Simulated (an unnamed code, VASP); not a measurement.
# NiO2: VASP beside the unnamed code

Aim: how closely do two programs agree when they are given the same cell, functional and k mesh? Of the first pair: The structure shown is the start of the unnamed-code relaxation below; VASP solves that cell, so the two are compared at the walk's first step.

Program: the unnamed code. Level of theory: plane waves, with VASP 6.6.1 beside it; PBEsol. Results are calculated unless marked as measured.

### 1. Starting point

The cell holds 3 atoms: 1 Ni and 2 O. Its edges and angles: a = 2.870 Å, b = 2.870 Å, c = 28.628 Å, α = 90.0°, β = 90.0°, γ = 120.0°. Vacuum lies along c. The height across the vacuum is the one that the program set for its solve, not the one typed.

### 2. The unnamed code: relaxation, PBEsol

The unnamed code runs on its default PAW (the set named soft_2) files.

The two programs are compared at the cell with which this relaxation starts, whose forces are those of its first step.

File input.yaml:

```yaml
crystal:
  lattice:
    - [2.87, 0.0, 0.0]
    - [-1.435, 2.4854929089, 0.0]
    - [0.0, 0.0, 18.4140146368]
  atoms:
    - { symbol: Ni, position: [0.0, 0.0, 0.5] }
    - { symbol: O, position: [0.3333333333, 0.6666666667, 0.565548298] }
    - { symbol: O, position: [0.6666666667, 0.3333333333, 0.434451702] }
  periodic: [true, true, false]
kpoints:
  mp_grid: { grid: [9, 9, 1] }
hamiltonian:
  xc: pbesol
scf:
  occupations: { method: fermi_dirac, width: 0.02 }
relax:
  f_tol: 0.01
  max_steps: 80
  cell: {}
output:
  write_density: true
  write_potential: true
  elf: true
  volumetric_format: npy
```

Command:

```bash
$ dft run input.yaml --threads 4 --pin off --max-ram 14745MiB --backend cpu --events-out ev --progress --plain --runs-dir out
```

Numbers of over 12 decimals in the logs are rounded to 6 here.

Output:

```text
Warning: crystal.periodic: the lattice vector that does not repeat stood 0.000° off the slab's normal, 18.414 Å along it as the deck builds it. The run solves the slab on a vector along the normal, 28.628 Å long, with every atom where it was (on the deck's vector they left 16.00 Å outside them, and the widest stretch free of ions among them is 1.21 Å). A fractional position that the run reports is one of the run's ce [...]
crystal.periodic: the lattice vector that does not repeat stood 0.000° off the slab's normal, 18.414 Å along it as the deck builds it. The run solves the slab on a vector along the normal, 28.628 Å long, with every atom where it was (on the deck's vector they left 16.00 Å outside them, and the widest stretch free of ions among them is 1.21 Å). A fractional position that the run reports is one of the run's cell, which [...]
Engine: dft, aarch64-unknown-linux-gnu
Pseudopotentials: kind: paw
Pseudopotential: Ni, paw, valence charge 18, recommended cutoff 420 eV (normal), Ni.paw
Pseudopotential: O, paw, valence charge 6, recommended cutoff 420 eV (normal), O.paw
Functional definition: PBEsol
  exchange = pbesol_x
  correlation = pbesol_c
Crystal: 3 atoms, lattice volume = 204.214 Å³
Basis set: ecut = 420 eV, 3983 PW (Γ), exchange–correlation on 40×40×384 points (8 copies of the dense FFT grid, shifted against one another)
Bands: 19, of which v1, the nominal top of the filled ones, is band 15 counted from 1 (14 counted from 0)
Symmetry: 12 space group operations
Space group: P-3m1 (ITA 164), of the structure as read, at distance tolerance 5.9e-5 Å
k-points: 12 of 81
Non-local potential: Ni, projectors of the file, l = 0: 3, l = 1: 2, l = 2: 3, l = 3: 1
Non-local potential: O, projectors of the file, l = 0: 2, l = 1: 2, l = 2: 1
PAW form: soft (Blöchl's): semilocal exchange-correlation on the pseudo side does not see the compensation charge
PAW frozen core: Ni, regenerated for the run's functional, and the local potential with it (the file was generated under x = pbe(κ = 0.804, μ = 0.219515), c = pbe(β = 0.066725))
PAW frozen core: O, regenerated for the run's functional, and the local potential with it (the file was generated under x = pbe(κ = 0.804, μ = 0.219515), c = pbe(β = 0.066725))
PAW one-centre angular grid: Ni, 590 points (default); XC on 64 Gauss nodes
PAW one-centre angular grid: O, 110 points (default); XC on 64 Gauss nodes
Initial density: superposition of atomic densities (neutral atoms: chi_scale 0, normalization atom), corrected by the library's trained network
Initial wavefunctions: pseudopotential atomic-orbital guess
Functional: x = pbesol(κ = 0.804, μ = 0.123457), c = pbesol(β = 0.046)
SCF iter   1: F=—  HF=-6922.386749 eV  |F-HF|=—  |Δ(HF+E_count)|=         —  Δρ=1.05e-2  dr2=2.13e-1  ethr=1.77e-3  ⟨swp⟩=12.3  Hψ=1758  notcnv=0
[...]
Crystal: 3 atoms, lattice volume = 192.095 Å³
iter 1 solved again at ethr=1.71e-7 eV; its pass at ethr=3.10e-3 eV (dr2=5.13e-5 eV) is discarded
SCF iter   1: F=—  HF=-6923.837097 eV  |F-HF|=—  |Δ(HF+E_count)|=         —  Δρ=1.98e-4  dr2=5.02e-5  ethr=1.71e-7  ⟨swp⟩=3.1  Hψ=1494  notcnv=0
preconditioner: auto → Resta (q_TF=auto, 2.002 Å⁻¹)  ε∞=2.1  [insulator: Δε(μ)=1.362 eV  Ē_g=12.069 eV  σ=0.020 eV  W_gap=1.00  n_scr=18 (ndim 8)  ℏωp=12.6 eV  f_vac=0.834  D(μ)=0.00/eV (n_scr^D=0)  ε∞_Penn≈2.1  vacuum switching on, ρ_ref=1.1e-2 e/Å³]
SCF iter   2: F=—  HF=-6923.837125 eV  |F-HF|=—  |Δ(HF+E_count)|=   2.87e-5  Δρ=4.55e-4  dr2=2.88e-4  ethr=1.67e-7  ⟨swp⟩=3.0  Hψ=505  notcnv=0
SCF iter   3: F=—  HF=-6923.837094 eV  |F-HF|=—  |Δ(HF+E_count)|=   3.13e-5  Δρ=6.28e-5  dr2=4.27e-6  ethr=1.67e-7  ⟨swp⟩=2.9  Hψ=430  notcnv=0
SCF iter   4: F=—  HF=-6923.837171 eV  |F-HF|=—  |Δ(HF+E_count)|=   7.74e-5  Δρ=9.63e-6  dr2=6.12e-8  ethr=1.42e-8  ⟨swp⟩=2.2  Hψ=330  notcnv=0
SCF iter   5: F=—  HF=-6923.837172 eV  |F-HF|=—  |Δ(HF+E_count)|=   1.78e-7  Δρ=9.48e-6  dr2=1.16e-7  ethr=1.20e-10  ⟨swp⟩=13.8  Hψ=2142  notcnv=0
SCF iter   6: F=-6923.837172 eV  HF=-6923.837172 eV  |F-HF|=2.77e-9  |Δ(HF+E_count)|=   6.59e-9  Δρ=1.93e-6  dr2=4.39e-9  ethr=1.20e-10  ⟨swp⟩=10.1  Hψ=1876  notcnv=0
SCF 8 converged in 6 iterations: F = -6923.837172 eV  dr2 = 4.39e-9
relax step   8: F+E_penalty+E_count = -6923.83717163 eV  Δ(F+E_penalty+E_count) = -3.106e-4 eV  max|allowed force component| = 1.377e-3 eV/Å  Δτ_max = 0.0008 Å  P = +0.001 N/m  Ω = 192.095 Å³  energy of the carried Pulay correction = +2.664e-4 eV  fix = [c, alpha, beta]  reactions: c +0.000 N/m  (6 SCF iters, dr2 threshold 3.60e-8 eV, accepted)
iter 1 solved again at ethr=9.57e-8 eV; its pass at ethr=3.10e-3 eV (dr2=2.87e-5 eV) is discarded
SCF iter   1: F=—  HF=-6923.836851 eV  |F-HF|=—  |Δ(HF+E_count)|=         —  Δρ=5.78e-6  dr2=1.18e-8  ethr=9.57e-8  ⟨swp⟩=6.1  Hψ=2918  notcnv=0
preconditioner: auto → Resta (q_TF=auto, 2.002 Å⁻¹)  ε∞=2.1  [insulator: Δε(μ)=1.362 eV  Ē_g=12.068 eV  σ=0.020 eV  W_gap=1.00  n_scr=18 (ndim 8)  ℏωp=12.6 eV  f_vac=0.834  D(μ)=0.00/eV (n_scr^D=0)  ε∞_Penn≈2.1  vacuum switching on, ρ_ref=1.1e-2 e/Å³]
SCF iter   2: F=—  HF=-6923.836926 eV  |F-HF|=—  |Δ(HF+E_count)|=   7.48e-5  Δρ=4.71e-6  dr2=2.01e-8  ethr=3.93e-11  ⟨swp⟩=4.8  Hψ=741  notcnv=0
SCF iter   3: F=—  HF=-6923.836926 eV  |F-HF|=—  |Δ(HF+E_count)|=   5.10e-9  Δρ=5.76e-6  dr2=4.71e-8  ethr=3.93e-11  ⟨swp⟩=2.8  Hψ=455  notcnv=0
SCF iter   4: F=—  HF=-6923.836926 eV  |F-HF|=—  |Δ(HF+E_count)|=   4.42e-9  Δρ=1.27e-6  dr2=9.77e-10  ethr=3.93e-11  ⟨swp⟩=3.2  Hψ=430  notcnv=0
SCF iter   5: F=—  HF=-6923.836926 eV  |F-HF|=—  |Δ(HF+E_count)|=  5.70e-10  Δρ=2.33e-7  dr2=6.71e-11  ethr=3.26e-12  ⟨swp⟩=2.8  Hψ=440  notcnv=0
SCF iter   6: F=-6923.836926 eV  HF=-6923.836926 eV  |F-HF|=5.09e-11  |Δ(HF+E_count)|=  1.82e-12  Δρ=2.81e-8  dr2=1.41e-12  ethr=1.00e-12  ⟨swp⟩=13.1  Hψ=1635  notcnv=0
SCF 9 converged in 6 iterations: F = -6923.836926 eV  dr2 = 1.41e-12
relax step   9: F+E_penalty+E_count = -6923.83692598 eV  Δ(F+E_penalty+E_count) = +2.456e-4 eV  max|allowed force component| = 1.419e-3 eV/Å  Δτ_max = 0.0000 Å  P = -0.004 N/m  Ω = 192.095 Å³  fix = [c, alpha, beta]  reactions: c -0.000 N/m  stress off target by 4.13e-3 N/m on what of the cell is left free  SCF on the basis re-selected at this cell (its energy is not comparable with the rows above)  (6 SCF iters)
basis re-selected at this cell: Δ(F+E_penalty+E_count) = +2.456e-4 eV, ΔP = -0.005 N/m vs the last step (what re-selecting the basis moved, of the pressure what is left beyond the Pulay correction that the steps carried, after the strain that the cell walked since its last selection, with what the two solves' SCF thresholds leave and, on support functions, any second-order correction that the steps lacked; it is no m [...]
WARN: The output density's exchange-correlation potential varies sharply where the density is thin. Do not read a vacuum level from v_tot or v_xc, or from such a field of the output density. On a cell that repeats whose density bears no net charge and no dipole along the vacuum's axis use v_es (v_loc + v_h of the components); under efield.dipole_correction with no amplitude use v_es + v_field, which holds any externa [...]
SCF converged after 6 iterations
Free energy (F): -6923.836926 eV
Harris-Foulkes:  -6923.836926 eV  (|F-HF|=5.09e-11)
Internal energy: -6923.836926 eV  (E = F + TS)
E sigma→0 (E₀):  -6923.836926 eV
Fermi energy:    -7.371288 eV
--- Per-component energies (eV) ---
  E_band       = -960.306357
  E_kinetic    = 623.844516
  E_local      = -81329.364570  (includes V_loc(G=0)·N_el)
  E_nonlocal   = 723.356215
  E_hartree    = 39944.802348
  E_xc         = -228.970460
  E_vxc        = -294.658478  (∫ρ·V_xc dr)
  E_paw        = -1887.553211  (= ΣΔE_a)
  E_vpaw       = -573.093421  (= ΣTr[D̂ρ^β])
  E_aug_tail   = 0.004810  (compensation charges beyond the density's cutoff)
  E_ewald      = 35229.775561
  E_core_change = 0.267865  (= ΣΔE_core)
  E_smearing   = -0.000000  (= −TS)
  E_closure    = -0.000000  (closes the sum)
  Σ components = -6923.836926   (vs F -6923.836926, Δ=0.00e0)
--- Forces (eV/Å), atoms counted from 1 ---
  atom   1  Ni     0.00000000    -0.00000000     0.00000000
  atom   2  O     -0.00000000     0.00000000     0.00141887
  atom   3  O     -0.00000000    -0.00000000    -0.00141887
  max |Σ_I F_I| component: 1.85e-17 eV/Å
--- 2D stress c σ (N/m, compression-positive) ---
       -0.004133      -0.000000      -0.000000
       -0.000000      -0.004133      -0.000000
       -0.000000      -0.000000      -0.000000
  P = ½ c Tr σ = -0.0041 N/m
--- Band table (eV; the first three rows and the last of 12) ---
  k-point 0: bands = [... 11 lower, -9.3868, -9.0479, -9.0479, -8.1275, -5.5973, -5.5973, -0.6933, -0.2678]
  k-point 1: bands = [... 11 lower, -9.2660, -9.0681, -8.8204, -8.0506, -6.0075, -5.6921, -0.2980, 0.0367]
  k-point 2: bands = [... 11 lower, -9.3936, -8.7075, -8.7068, -8.1966, -6.6881, -5.8256, 0.7334, 0.9289]
  k-point 11: bands = [... 11 lower, -10.8424, -9.7467, -8.6817, -8.6817, -6.3889, -6.3889, 6.5074, 6.6249]
--- Relaxed structure (7 steps of the walk, 7 accepted, 2 SCFs on fresh bases) ---
  F+E_penalty+E_count = -6923.83692598 eV   max|allowed force component| = 1.419e-3 eV/Å   (the final SCF, on the basis selected at the relaxed cell)
  cell:  # Å, volume = 192.0950 Å³
    - [2.783537, 0, 0]
    - [-1.391768, 2.410614, 0]
    - [0, 0, 28.628029]
  atoms:
    - { symbol: Ni, position: [0, 0, 0.321608] }
    - { symbol: O, position: [0.333333, 0.666667, 0.354206] }
    - { symbol: O, position: [0.666667, 0.333333, 0.289011] }
```

It took 7.4 s on 4 threads of Arm Neoverse V2, shared host; peak memory 0.48 GiB.

The column dr2 measures how far the density is from self-consistency, as an energy; F and HF (Harris–Foulkes) agree once it is small.

### 3. VASP: single point, PBEsol, start cell, pair 1

The same cell, functional, mesh and smearing now go to VASP, with its own data sets.

Lines of VASP's logs that name or quote its potential files are left out.

File INCAR:

```
SYSTEM = NiO2
PREC = Accurate
ENCUT = 520
EDIFF = 1E-06
NELM = 120
ISMEAR = -1
SIGMA = 0.02
LREAL = .FALSE.
ALGO = Normal
GGA = PS
NBANDS = 17
LASPH = .TRUE.
LORBIT = 11
LWAVE = .FALSE.
LCHARG = .FALSE.
ISIF = 2
LDIPOL = .TRUE.
IDIPOL = 3
DIPOL = 0.5 0.5 0.322
LVHAR = .TRUE.
GGA_COMPAT = .FALSE.
EFERMI = MIDGAP
NELMDL = -8
```

File POSCAR:

```
NiO2
1.0
    2.8700000000      0.0000000000      0.0000000000
   -1.4350000000      2.4854930000      0.0000000000
    0.0000000000      0.0000000000     28.6280290000
Ni O
1 2
Direct
    0.0000000000      0.0000000000      0.3216081345
    0.3333333333      0.6666666667      0.3637698739
    0.6666666667      0.3333333333      0.2794463950
```

File KPOINTS:

```
Automatic mesh
0
Gamma
9 9 1
0 0 0
```

The projector-augmented-wave data sets are Ni and O (PBE family, release 64).

Command:

```bash
$ mpirun -np 1 vasp_std
```

Output:

```text
[banner, memory and clock lines left out]
running    1 mpi-ranks, on    1 nodes
 distrk:  each k-point on    1 cores,    1 groups
 distr:  one band on    1 cores,    1 groups

 POSCAR found type information on POSCAR NiO
 POSCAR found :  2 types and       3 ions
|                                                                             |
|               ----> ADVICE to this user running VASP <----                  |
|                                                                             |
|     You enforced a specific xc type in the INCAR file but a different       |
|     [... a line on the potential file left out ...]
|     I HOPE YOU KNOW WHAT YOU ARE DOING!                                     |
|                                                                             |

 LDA part: xc-table for (Slater+PW92), standard interpolation
 POSCAR, INCAR and KPOINTS ok, starting setup
 FFT: planning ... GRIDC
 FFT: planning ... GRID_SOFT
 FFT: planning ... GRID
 WAVECAR not read
 entering main loop
       N       E                     dE             d eps       ncg     rms          rms(c)
DAV:   1     0.187368826339E+03    0.18737E+03   -0.85196E+03   416   0.100E+03
DAV:   2     0.539952468122E+01   -0.18197E+03   -0.17112E+03   590   0.243E+02
DAV:   3    -0.247781543338E+02   -0.30178E+02   -0.29798E+02   469   0.114E+02
DAV:   4    -0.254860678465E+02   -0.70791E+00   -0.70654E+00   544   0.234E+01
DAV:   5    -0.254986424651E+02   -0.12575E-01   -0.12560E-01   534   0.262E+00
DAV:   6    -0.254990387785E+02   -0.39631E-03   -0.39629E-03   562   0.466E-01
DAV:   7    -0.254990598942E+02   -0.21116E-04   -0.21116E-04   590   0.877E-02
DAV:   8    -0.254990600525E+02   -0.15828E-06   -0.15845E-06   474   0.638E-03    0.246E+01
DAV:   9    -0.400333843417E+02   -0.14534E+02   -0.87753E+01   527   0.186E+02    0.509E+01
DAV:  10    -0.238191667243E+02    0.16214E+02   -0.14876E+01   529   0.729E+01    0.258E+01
DAV:  11    -0.181870612172E+02    0.56321E+01   -0.19723E+01   575   0.940E+01    0.963E+00
DAV:  12    -0.179497810656E+02    0.23728E+00   -0.36971E+00   612   0.537E+01    0.775E+00
DAV:  13    -0.173268244088E+02    0.62296E+00   -0.13661E+00   521   0.334E+01    0.105E+00
DAV:  14    -0.173367536214E+02   -0.99292E-02   -0.23106E-01   537   0.694E+00    0.100E+00
[...]
DAV:  18    -0.173283506362E+02    0.76522E-04   -0.80588E-05   650   0.307E-01    0.231E-02
DAV:  19    -0.173283610220E+02   -0.10386E-04   -0.33464E-05   655   0.826E-02    0.526E-03
DAV:  20    -0.173283659294E+02   -0.49074E-05   -0.19540E-06   538   0.161E-02    0.250E-03
DAV:  21    -0.173283757830E+02   -0.98536E-05   -0.84733E-07   384   0.798E-03    0.162E-03
DAV:  22    -0.173283786359E+02   -0.28529E-05   -0.98591E-08   421   0.508E-03    0.136E-03
DAV:  23    -0.173283803081E+02   -0.16721E-05   -0.27195E-07   400   0.623E-03    0.112E-03
DAV:  24    -0.173283820083E+02   -0.17003E-05   -0.54872E-08   337   0.165E-03    0.904E-04
DAV:  25    -0.173283822138E+02   -0.20551E-06   -0.31118E-08   373   0.239E-03
   1 F= -.17328382E+02 E0= -.17328382E+02  d E =-.349496E-11
```

Parts of OUTCAR (step 3):

```text
ion  position               nearest neighbor table
   1  0.000  0.000  0.322-   2 2.05   2 2.05   3 2.05   3 2.05   2 2.05   3 2.05
   2  0.333  0.667  0.364-   1 2.05   1 2.05   1 2.05
   3  0.667  0.333  0.279-   1 2.05   1 2.05   1 2.05

  LATTYP: Found a hexagonal cell.
 ALAT       =     2.8700000000
 C/A-ratio  =     9.9749229965

 Subroutine GETGRP returns: Found 12 space group operations
 (whereof  6 operations were pure point group operations)

The static configuration has the point symmetry C_3v.
 The point group associated with its full space group is D_3d.

 Found     12 irreducible k-points:

   k-points           NKPTS =     12   k-points in BZ     NKDIM =     12   number of bands    NBANDS=     17

   dimension x,y,z NGX =    24 NGY =   24 NGZ =  216
   dimension x,y,z NGXF=    48 NGYF=   48 NGZF=  432

   ENCUT  =  520.0 eV  38.22 Ry    6.18 a.u.   5.34  5.34 53.23*2*pi/ulx,y,z

   NELECT =      22.0000    total number of electrons

 k-points in reciprocal lattice and weights: Automatic mesh
   0.00000000  0.00000000  0.00000000       0.012
   0.11111111  0.00000000  0.00000000       0.074
   0.22222222  0.00000000  0.00000000       0.074
   0.33333333  0.00000000  0.00000000       0.074
   0.44444444  0.00000000  0.00000000       0.074
   0.11111111  0.11111111  0.00000000       0.074
   0.22222222  0.11111111  0.00000000       0.148
   0.33333333  0.11111111  0.00000000       0.148
   0.44444444  0.11111111  0.00000000       0.074
   0.22222222  0.22222222  0.00000000       0.074
   0.33333333  0.22222222  0.00000000       0.148
   0.33333333  0.33333333  0.00000000       0.025

 dipolmoment           0.000000      0.000000     -0.000000 electrons x Angstroem

 average (electrostatic) potential at core
       1 -98.2524       2 -81.5338       3 -81.5338

 E-fermi :  -6.5879

 k-point     1 :       0.0000    0.0000    0.0000
  band No.  band energies     occupation
    ...
      7      -8.3496      2.00000
      8      -8.0422      2.00000
      9      -7.5444      2.00000
     10      -7.2125      2.00000
     11      -7.2125      2.00000
     12      -5.3668      0.00000
     13      -5.3668      0.00000
     14      -0.6208      0.00000
     15       1.3662      0.00000
     16       1.5820      0.00000
    ...

 k-point     2 :       0.1111    0.0000    0.0000
  band No.  band energies     occupation
    ...
      7      -8.4972      2.00000
      8      -7.8817      2.00000
      9      -7.8434      2.00000
     10      -7.1282      2.00000
     11      -7.1156      2.00000
     12      -5.6824      0.00000
     13      -5.4218      0.00000
     14      -0.1368      0.00000
     15       1.6782      0.00000
     16       1.8772      0.00000
    ...

 k-point     3 :       0.2222    0.0000    0.0000
  band No.  band energies     occupation
    ...
      7      -8.6927      2.00000
      8      -8.0694      2.00000
      9      -7.7993      2.00000
     10      -7.1140      2.00000
     11      -7.1052      2.00000
     12      -6.0817      0.00000
     13      -5.5030      0.00000
     14       0.9517      0.00000
     15       2.5537      0.00000
     16       2.7438      0.00000
    ...

  Total       -5.7911740     -5.7911744     -9.3825785      0.0000000      0.0000000     -0.0000000
  in kB      -45.4350808    -45.4350841    -73.6117088      0.0000000      0.0000000     -0.0000000
  external PRESSURE =     -54.8272912 kB  Pullay stress =       0.0000000 kB

  energy-cutoff  :      520.00
  volume of cell :      204.21
      direct lattice vectors                 reciprocal lattice vectors
     2.870000000  0.000000000  0.000000000     0.348432056  0.201167334  0.000000000
    -1.435000000  2.485493000  0.000000000     0.000000000  0.402334668  0.000000000
     0.000000000  0.000000000 28.628029000     0.000000000  0.000000000  0.034930802

 POSITION                                       TOTAL-FORCE (eV/Angst)
 -----------------------------------------------------------------------------------
      0.00000      0.00000      9.20701         0.000000      0.000000      0.000000
     -0.00000      1.65700     10.41401         0.000000     -0.000000     -3.867342
      1.43500      0.82850      8.00000        -0.000000      0.000000      3.867342
 -----------------------------------------------------------------------------------
    total drift:                               -0.000000      0.000000     -0.000081

  FREE ENERGIE OF THE ION-ELECTRON SYSTEM (eV)
  ---------------------------------------------------
  free  energy   TOTEN  =       -17.3283822138 eV

  energy  without entropy=      -17.3283822138  energy(sigma->0) =      -17.32838221

 vacuum level on the upper side and lower side of the slab         1.686         1.686

 total charge
# of ion       s       p       d       tot
------------------------------------------
    1        0.390   0.507   8.078   8.975
    2        1.597   3.158   0.000   4.755
    3        1.597   3.158   0.000   4.755
--------------------------------------------------
tot          3.584   6.822   8.078  18.484

[... 3 further parts left out ...]
```

This run has no spin polarisation, so a moment on Ni, if there is one, isn't seen.

(Continued in part 2 of 2.)

[Lines on the potential files, build, host, timing and source positions are cut from VASP's logs without a mark.]

[Logs are printed without paths, hosts, clocks, repeated set-up lines and the standing remarks that a program may print on its own settings, such as how far it seeks lower states.]

[Hosts, paths, dates, database ids (printed as entryN), source tags and the programs' standing remarks are cut or masked in the printed files.]

[VASP runs that did not converge can be left out without a line of their own.]
